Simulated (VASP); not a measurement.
# TaGe2 (P1) in VASP: a series of runs

One crystal, TaGe2, is run at these levels: PBE; tasks: single point.

All numbers are computed with VASP 6.6.1; they aren't measurements. Logs are shortened: lines on timing, memory, paths and dates and some standing lists are left out, and cuts for length are marked.

**1. Starting point**

The typed cell holds 9 atoms: a = 4.775 Å, b = 4.776 Å, c = 6.508 Å, α = 89.99°, β = 90.02°, γ = 60.01°.

The cell was built by a generator and needn't be a form met in nature.

**2. Single point, PBE**

INCAR

```
SYSTEM = TaGe2
PREC = Accurate
ENCUT = 520
EDIFF = 1E-6
ISMEAR = -1
SIGMA = 0.05
LREAL = .False.
LASPH = .True.
NELM = 100
ALGO = Fast
ISIF = 2
LWAVE = .False.
LCHARG = .False.
GGA = PE
NBANDS = 68
```

KPOINTS

```
regular mesh
0
Gamma
  4 4 2
  0 0 0
```

POSCAR

```
TaGe2
1.0
    2.3878030000      4.1352120000     -0.0008060000
   -2.3882370000      4.1354630000      0.0003660000
   -0.0015980000     -0.0003470000      6.5078000000
Ge Ta
6 3
Direct
    0.1718266740      0.1747420813      0.5104778169
    0.8495372636      0.3574634737      0.8405084507
    0.6540398942      0.1846814685      0.1729069060
    0.8427928118      0.8491608171      0.5074606623
    0.1608403255      0.6838227724      0.8461611233
    0.3096729959      0.8460551121      0.1789647715
    0.5055435555      0.5221175199      0.5056565004
    0.4806514766      0.0285151376      0.8329982434
    0.9931614552      0.4773968848      0.1795984451
```

Potentials or basis: VASP PAW PBE potentials, release 64 (Ge_d, Ta_pv).

The run is started by

```console
cat potpaw_PBE.64/Ge_d/POTCAR potpaw_PBE.64/Ta_pv/POTCAR > POTCAR
mpirun -np 1 vasp_std > vasp.out
```

OUTCAR:

```text
SYSTEM = TaGe2
   PREC = Accurate
   ENCUT = 520
   EDIFF = 1E-6
   ISMEAR = -1
   LREAL = .False.
   LASPH = .True.
   NELM = 100
   ISIF = 2
   GGA = PE

 ion  position               nearest neighbor table
   1  0.172  0.175  0.510-   8 2.46   9 2.49   2 2.53   6 2.55   7 2.70   4 2.71   7 2.76   4 2.78
                             4 2.79   7 2.82
   2  0.850  0.357  0.841-   9 2.46   1 2.53   7 2.60   8 2.61   5 2.64   3 2.65   8 2.78   5 2.79
                             5 2.85   8 2.89
   3  0.654  0.185  0.173-   7 2.58   4 2.58   8 2.60   9 2.62   2 2.65   6 2.71   6 2.74   9 2.74
                             6 2.82   9 2.93
   4  0.843  0.849  0.507-   5 2.57   3 2.58   8 2.60   9 2.64   1 2.71   7 2.74   7 2.75   1 2.78
                             7 2.78   1 2.79
   5  0.161  0.684  0.846-   6 2.52   4 2.57   7 2.64   2 2.64   9 2.67   8 2.71   8 2.75   2 2.79
                             8 2.81   2 2.85
   6  0.310  0.846  0.179-   7 2.52   5 2.52   1 2.55   9 2.61   8 2.68   3 2.71   3 2.74   3 2.82
                             9 2.83   9 2.84
   7  0.506  0.522  0.506-   6 2.52   3 2.58   2 2.60   5 2.64   1 2.70   4 2.74   4 2.75   1 2.76
                             4 2.78   1 2.82   9 3.08   8 3.18   8 3.22   9 3.32
   8  0.481  0.029  0.833-   1 2.46   4 2.60   3 2.60   2 2.61   6 2.68   5 2.71   5 2.75   2 2.78
                             5 2.81   2 2.89   7 3.18   9 3.18   7 3.22   9 3.40
   9  0.993  0.477  0.180-   2 2.46   1 2.49   6 2.61   3 2.62   4 2.64   5 2.67   3 2.74   6 2.83
                             6 2.84   3 2.93   7 3.08   8 3.18   7 3.32   8 3.40

  LATTYP: Found a triclinic cell.
 ALAT       =     4.7760401504
 B/A-ratio  =     0.9998941401
 C/A-ratio  =     1.3625932782
 COS(alpha) =     0.0001532665
 COS(beta)  =     0.0004909402
 COS(gamma) =     0.5001438729

  Lattice vectors:

 A1 = (   4.7760400000,  -0.0002510000,  -0.0011720000)
 A2 = (   2.3882370000,  -4.1354630000,  -0.0003660000)
 A3 = (   0.0015980000,   0.0003470000,  -6.5078000000)

Analysis of symmetry for initial positions (statically):
=====================================================================
 Subroutine PRICEL returns:
 Original cell was already a primitive cell.

 Routine SETGRP: Setting up the symmetry group for a
 triclinic supercell.

 Subroutine GETGRP returns: Found  1 space group operations
 (whereof  1 operations were pure point group operations)
 out of a pool of  2 trial point group operations.

The static configuration has the point symmetry C_1 .

Analysis of symmetry for dynamics (positions and initial velocities):
=====================================================================
 Subroutine PRICEL returns:
 Original cell was already a primitive cell.

 Routine SETGRP: Setting up the symmetry group for a
 triclinic supercell.

 Subroutine GETGRP returns: Found  1 space group operations
 (whereof  1 operations were pure point group operations)
 out of a pool of  2 trial point group operations.

The dynamic configuration has the point symmetry C_1 .

 Subroutine INISYM returns: Found  1 space group operations
 (whereof  1 operations are pure point group operations),
 and found     1 'primitive' translations

----------------------------------------------------------------------------------------

                                     Primitive cell

  volume of cell :     128.5325

  direct lattice vectors                    reciprocal lattice vectors
     2.387803000  4.135212000 -0.000806000     0.209384850  0.120920106  0.000057862
    -2.388237000  4.135463000  0.000366000    -0.209372138  0.120898127 -0.000044965
    -0.001598000 -0.000347000  6.507800000     0.000037708  0.000008177  0.153661769

  length of vectors
     4.775100219  4.775534559  6.507800205     0.241792661  0.241770658  0.153661774

  position of ions in fractional coordinates (direct lattice)
[... 48 lines left out ...]
|           W WW W  AAAAAA  RRRRR   N  N N  II  N  N N  G  GGG   !            |
|           WW  WW  A    A  R   R   N   NN  II  N   NN  G    G                |
|           W    W  A    A  R    R  N    N  II  N    N   GGGG   !!!           |
|                                                                             |
|     Your reciprocal lattice and k-lattice belong to different lattice       |
|     classes:                                                                |
|                                                                             |
|        The reciprocal lattice is triclinic,                                 |
|        whereas your k-lattice is base-centered monoclinic.                  |
|                                                                             |
|     Results are often still useful ...                                      |
|                                                                             |
 -----------------------------------------------------------------------------

 Subroutine IBZKPT returns following result:
 ===========================================

 Found     20 irreducible k-points:

 Following reciprocal coordinates:
            Coordinates               Weight
  0.000000  0.000000  0.000000      1.000000
  0.250000 -0.000000  0.000000      2.000000
  0.500000 -0.000000  0.000000      1.000000
  0.000000  0.250000 -0.000000      2.000000
  0.250000  0.250000  0.000000      2.000000
  0.500000  0.250000  0.000000      2.000000
[... 12 lines left out ...]
  0.250000  0.500000  0.500000      2.000000
  0.500000  0.500000  0.500000      1.000000
   k-points           NKPTS =     20   k-points in BZ     NKDIM =     20   number of bands    NBANDS=     68
   number of dos      NEDOS =    301   number of ions     NIONS =      9
   total plane-waves  NPLWV =  62208
   dimension x,y,z NGX =    36 NGY =   36 NGZ =   48
   dimension x,y,z NGXF=    72 NGYF=   72 NGZF=   96
   ions per type =               6   3
   NGX,Y,Z   is equivalent  to a cutoff of  12.53, 12.53, 12.26 a.u.
   NGXF,Y,Z  is equivalent  to a cutoff of  25.07, 25.06, 24.52 a.u.
 SYSTEM =  TaGe2
   PREC   = accura    normal or accurate (medium, high low for compatibility)
   ISTART =      0    job   : 0-new  1-cont  2-samecut
   ICHARG =      2    charge: 1-file 2-atom 10-const
   ISPIN  =      1    spin polarized calculation?
   LNONCOLLINEAR =      F non collinear calculations
   LSORBIT =      F    spin-orbit coupling
   LASPH  =      T    aspherical Exc in radial PAW
   ENCUT  =  520.0 eV  38.22 Ry    6.18 a.u.   8.88  8.88 12.10*2*pi/ulx,y,z
   NELM   =    100;   NELMIN=  2; NELMDL= -5     # of ELM steps
   EDIFF  = 0.1E-05   stopping-criterion for ELM
   LREAL  =      F    real-space projection
   EDIFFG = 0.1E-04   stopping-criterion for IOM
   NSW    =      0    number of steps for IOM
   IBRION =     -1    ionic relax: 0-MD 1-quasi-New 2-CG
   NFREE  =      0    steps in history (QN), initial steepest desc. (CG)
   ISIF   =      2    stress and relaxation
   ISYM   =      2    0-nonsym 1-usesym 2-fastsym
   POTIM  = 0.5000    time-step for ionic-motion
   TEBEG  =    0.0;   TEEND  =   0.0 temperature during run
   PSTRESS=    0.0 pullay stress
   NELECT =     117.0000    total number of electrons
   NUPDOWN=      -1.0000    fix difference up-down
   EMIN   =  10.00;   EMAX   =-10.00  energy-range for DOS
   EFERMI =   0.00;   METHOD = LEGACY
   ISMEAR =    -1;   SIGMA  =   0.05  broadening in eV -4-tet -1-fermi 0-gaus
   EFERMI_NEDOS =   21; number of points for ismear=-14 and -15
   IALGO  =     68    algorithm
   IMIX   =      4    mixing-type and parameters
     AMIX     =   0.40;   BMIX     =  1.00
     AMIX_MAG =   1.60;   BMIX_MAG =  1.00
  volume/ion in A,a.u.               =      14.28        96.38
  Fermi-wavevector in a.u.,A,eV,Ry     =   1.586594  2.998228 34.249673  2.517280
  Thomas-Fermi vector in A             =   2.685881
   LORBIT       =      0    0 simple, 1 ext, 2 COOP (PROOUT), +10 PAW based schemes
   GGA     = PE    functional components
   LHFCALC =     F    Hartree Fock is set to
   AEXX    =    0.0000 exact exchange contribution
   IVDW    =     0    specifies the selected vdW correction
   LEPSILON=     F    determine dielectric tensor
   LRPA    =     F    only Hartree local field effects (RPA)
 non-spin polarized calculation
 RMM-DIIS sequential band-by-band and
  energy-cutoff  :      520.00
  volume of cell :      128.53
 maximum number of plane-waves:      3477
   NGX = 17   NGY = 17   NGZ = 25

 number of electron     117.0000010 magnetization

 Free energy of the ion-electron system (eV)
  ---------------------------------------------------
  ext. energy  EPLUGINS =         0.00000000
  ---------------------------------------------------
  free energy    TOTEN  =       -62.30999366 eV

  energy without entropy =      -62.27180744  energy(sigma->0) =      -62.29090055

 E-fermi :   9.7416     XC(G=0): -13.1499

 val. band max:        9.7275960133   @ k =   0.5000   0.2500   0.5000
 cond. band min:       9.7549715577   @ k =   0.2500   0.5000   0.5000
 fundamental gap:      0.0273755444
 Fermi energy:         9.7416072983

 k-point     1 :       0.0000    0.0000    0.0000
  band No.  band energies     occupation
      1     -25.0123      2.00000
      2     -24.9832      2.00000
      3     -24.9546      2.00000
      4     -24.8953      2.00000
      5     -24.8772      2.00000
      6     -24.8296      2.00000
[... 1409 lines left out ...]
     67      13.2245      0.00000
     68      13.4914      0.00000

------------------------ aborting loop because EDIFF is reached ----------------------------------------

  FORCE on cell =-STRESS in cart. coord.  units (eV):
  Direction    XX          YY          ZZ          XY          YZ          ZX
  --------------------------------------------------------------------------------------
  -------------------------------------------------------------------------------------
  Total       24.2205310     22.9331840     27.7284727      0.1326088      2.1073135      2.3966678
  in kB      301.9125441    285.8655718    345.6395629      1.6529887     26.2679782     29.8748230
  external PRESSURE =     311.1392263 kB  Pullay stress =       0.0000000 kB

 VOLUME and BASIS-vectors are now :
 -----------------------------------------------------------------------------
  energy-cutoff  :      520.00
  volume of cell :      128.53
      direct lattice vectors                 reciprocal lattice vectors
     2.387803000  4.135212000 -0.000806000     0.209384850  0.120920106  0.000057862
    -2.388237000  4.135463000  0.000366000    -0.209372138  0.120898127 -0.000044965
    -0.001598000 -0.000347000  6.507800000     0.000037708  0.000008177  0.153661769

 POSITION                                       TOTAL-FORCE (eV/Angst)
 -----------------------------------------------------------------------------------
     -0.00785      1.43300      3.32201        -0.263348     -0.333734     -0.358181
      1.17348      4.99100      5.46931        -0.713719     -1.809081     -0.841607
      1.12038      3.46828      1.12478         0.642563     -0.691488     -0.280389
     -0.01639      6.99662      3.30208        -0.178982      0.151203     -0.212546
     -1.25043      3.49274      5.50677        -0.280120      0.405978     -0.109793
     -1.28143      4.77933      1.16473         0.215841      0.312257     -0.723770
     -0.04061      4.24955      3.29050         0.481641     -1.221757      0.918125
      1.07827      2.10523      5.42061         1.888920      0.326474      1.540667
      1.23105      6.08113      1.16817        -1.792797      2.860149      0.067494
 -----------------------------------------------------------------------------------
    total drift:                               -0.000274     -0.000197     -0.000705

  FREE ENERGIE OF THE ION-ELECTRON SYSTEM (eV)
  ---------------------------------------------------
  free  energy   TOTEN  =       -62.3099936629 eV

  energy  without entropy=      -62.2718074418  energy(sigma->0) =      -62.29090055
```

Run time: 1.8 min. Hardware: 1 thread of Intel Xeon 6975P-C (Granite Rapids), shared host; peak memory 0.32 GiB.

What came out:

| Quantity | Value |
| --- | --- |
| Free energy | -62.3100 eV |
| Pressure | 31.1 GPa |
| Largest force | 3.376 eV/Å |
| Band gap on the k mesh | none (metal or under the smearing width) |

Forces in eV/Å, atoms in the order of the input:
```
Ge  -0.263 -0.334 -0.358
Ge  -0.714 -1.809 -0.842
Ge   0.643 -0.691 -0.280
Ge  -0.179  0.151 -0.213
Ge  -0.280  0.406 -0.110
Ge   0.216  0.312 -0.724
Ta   0.482 -1.222  0.918
Ta   1.889  0.326  1.541
Ta  -1.793  2.860  0.067
```

Levels at points of the mesh, in eV from the Fermi level:
```
           k point  band 56  band 57  band 58  band 59  band 60  band 61
(0.00, 0.00, 0.00)    -2.54    -2.45    -2.44    -1.80     0.80     2.76
(0.50, 0.00, 0.00)    -1.34    -0.79    -0.04     0.03     0.92     0.95
(0.00, 0.50, 0.00)    -1.44    -0.80    -0.14     0.07     0.76     0.99
(0.50, 0.50, 0.00)    -1.56    -0.96    -0.02     0.12     0.57     0.83
(0.00, 0.00, 0.50)    -2.22    -2.12    -1.87     0.88     1.04     2.35
(0.50, 0.00, 0.50)    -2.21    -1.89    -0.81    -0.45     1.39     1.68
(0.00, 0.50, 0.50)    -2.31    -2.06    -1.01    -0.29     1.45     1.64
(0.50, 0.50, 0.50)    -2.19    -2.10    -1.07    -0.31     1.35     1.57
```

Caveat: the k mesh is coarse (spacing up to 0.48 Å⁻¹), so the values aren't converged; the pressure on the cell as given is tens of GPa; forces of over 1 eV/Å show positions far from the minimum, so gaps and moduli don't describe the material at rest.

**3. Single point, PBE**

INCAR

```
PREC = Accurate
ENCUT = 520
EDIFF = 1E-6
ISMEAR = -1
SIGMA = 0.05
LREAL = F
LASPH = T
NELM = 100
ALGO = Fast
ISIF = 2
LWAVE = F
LCHARG = F
GGA = PE
NBANDS = 68
```

KPOINTS

```
regular mesh
0
Gamma
  4 4 2
```

POSCAR

```
TaGe2
1.0
    2.3878030000      4.1352120000     -0.0008060000
   -2.3882370000      4.1354630000      0.0003660000
   -0.0015980000     -0.0003470000      6.5078000000
Ge Ta
6 3
Direct
    0.1777653895      0.1813623038      0.4947221642
    0.8215502183      0.3664962916      0.8160650345
    0.6424433509      0.1806749378      0.1699556966
    0.8216900152      0.8665313260      0.5148366778
    0.1639829705      0.6810183976      0.8464918894
    0.3037169688      0.8757287065      0.1605696670
    0.5085873629      0.5062292578      0.5012433759
    0.4992384661      0.0014617680      0.8529779420
    0.9946350675      0.4979061718      0.1856420668
```

Potentials or basis: VASP PAW PBE potentials, release 64 (Ge_d, Ta_pv).

The run is started by

```console
cat potpaw_PBE.64/Ge_d/POTCAR potpaw_PBE.64/Ta_pv/POTCAR > POTCAR
mpirun -np 1 vasp_std > vasp.out
```

Run time: 1.7 min. Hardware: 1 thread of Intel Xeon 6975P-C (Granite Rapids), shared host; peak memory 0.31 GiB.

It converged, with:

* Free energy: -61.9063 eV
* Pressure: 32.5 GPa
* Largest force: 3.373 eV/Å
* Band gap on the k mesh: none (metal or under the smearing width)

Forces in eV/Å, atoms in the order of the input:
```
Ge   0.789 -1.053  2.155
Ge   1.610 -0.113  2.463
Ge   0.800  1.668  0.342
Ge   1.015  0.279 -0.680
Ge  -0.069 -0.263 -0.466
Ge   1.128 -2.015  2.156
Ta  -1.895 -0.265 -0.831
Ta  -1.003  0.846 -2.928
Ta  -2.376  0.917 -2.212
```

Stress tensor (GPa, compression positive):
```
29.77 -1.42  1.57
-1.42 29.94  0.23
 1.57  0.23 37.68
```

Levels at points of the mesh, in eV from the Fermi level:
```csv
k point,band 57,band 58,band 59,band 60,band 61,band 62
"(0.00, 0.00, 0.00)",-2.44,-2.34,-1.80,0.84,2.81,3.05
"(0.50, 0.00, 0.00)",-0.85,0.05,0.12,0.80,0.85,1.55
"(0.00, 0.50, 0.00)",-0.87,-0.13,0.19,1.03,1.13,1.42
"(0.50, 0.50, 0.00)",-0.72,-0.09,0.17,0.83,1.14,1.42
"(0.00, 0.00, 0.50)",-2.14,-1.66,0.83,1.15,2.47,2.67
"(0.50, 0.00, 0.50)",-1.87,-1.08,-0.43,1.35,1.72,2.07
"(0.00, 0.50, 0.50)",-2.03,-0.77,-0.19,1.45,1.73,2.15
"(0.50, 0.50, 0.50)",-1.81,-0.98,-0.37,1.27,1.78,2.00
```

Caveat: the k mesh is coarse (spacing up to 0.48 Å⁻¹), so the values aren't converged; the pressure on the cell as given is tens of GPa; forces of over 1 eV/Å show positions far from the minimum, so gaps and moduli don't describe the material at rest. The run has no spin-orbit coupling, so splittings on Ta are missing.

**4. Single point, PBE**

INCAR

```
SYSTEM = TaGe2
ALGO = Fast ; EDIFF = 1E-6
ENCUT = 520 ; GGA = PE
ISIF = 2 ; ISMEAR = -1
LASPH = .True. ; LCHARG = .False.
LREAL = .False. ; LWAVE = .False.
NBANDS = 68 ; NELM = 100
PREC = Accurate ; SIGMA = 0.05
```

KPOINTS

```
k-points
0
Gamma
  4 4 2
  0 0 0
```

POSCAR

```
TaGe2
1.0
    2.3878030000      4.1352120000     -0.0008060000
   -2.3882370000      4.1354630000      0.0003660000
   -0.0015980000     -0.0003470000      6.5078000000
Ge Ta
6 3
Direct
    0.1839766005      0.1745747710      0.4949633349
    0.8094280324      0.3580469354      0.8108542601
    0.6488788306      0.1780916149      0.1694832070
    0.8138985509      0.8738671377      0.5166271500
    0.1649012727      0.6779097968      0.8432380828
    0.2978351321      0.8810853233      0.1589817723
    0.5032076468      0.4982978975      0.4951520035
    0.5150658379     -0.0180946970      0.8630649015
    0.9890965318      0.5287000190      0.1850554270
```

The run is started by

```console
cat potpaw_PBE.64/Ge_d/POTCAR potpaw_PBE.64/Ta_pv/POTCAR > POTCAR
mpirun -np 1 vasp_std > vasp.out
```

Run time: 1.8 min. Hardware: 1 thread of Intel Xeon 6975P-C (Granite Rapids), shared host; peak memory 0.31 GiB.

Results (log left out):

```
Free energy            : -61.4723 eV
Pressure               : 33.8 GPa
Largest force          : 5.095 eV/Å
Band gap on the k mesh : none (metal or under the smearing width)
```

Forces in eV/Å, atoms in the order of the input:
```
Ge   0.080 -1.024  1.503
Ge   2.051  0.436  2.918
Ge   0.261  1.969  0.401
Ge   1.507 -0.065 -0.617
Ge   0.156 -0.322 -0.566
Ge   0.585 -2.057  2.734
Ta  -2.478  0.858 -0.397
Ta  -2.048  1.192 -4.510
Ta  -0.114 -0.988 -1.465
```

Stress tensor (GPa, compression positive):
```
29.73 -1.42 -0.91
-1.42 31.67  0.12
-0.91  0.12 40.11
```

Levels at points of the mesh, in eV from the Fermi level:
```
           k point  band 56  band 57  band 58  band 59  band 60  band 61
(0.00, 0.00, 0.00)    -2.57    -2.42    -2.23    -1.68     0.85     2.67
(0.50, 0.00, 0.00)    -1.64    -0.95    -0.02     0.20     0.69     0.82
(0.00, 0.50, 0.00)    -1.26    -0.82    -0.12     0.14     0.97     1.22
(0.50, 0.50, 0.00)    -1.37    -0.67    -0.24     0.20     0.98     1.17
(0.00, 0.00, 0.50)    -2.27    -2.05    -1.62     0.80     1.22     2.31
(0.50, 0.00, 0.50)    -1.87    -1.63    -1.09    -0.49     1.20     1.77
(0.00, 0.50, 0.50)    -2.23    -1.82    -0.72    -0.23     1.37     1.65
(0.50, 0.50, 0.50)    -1.88    -1.78    -0.99    -0.28     1.36     1.68
```

Caveat: the k mesh is coarse (spacing up to 0.48 Å⁻¹), so the values aren't converged; the pressure on the cell as given is tens of GPa; forces of over 1 eV/Å show positions far from the minimum, so gaps and moduli don't describe the material at rest.
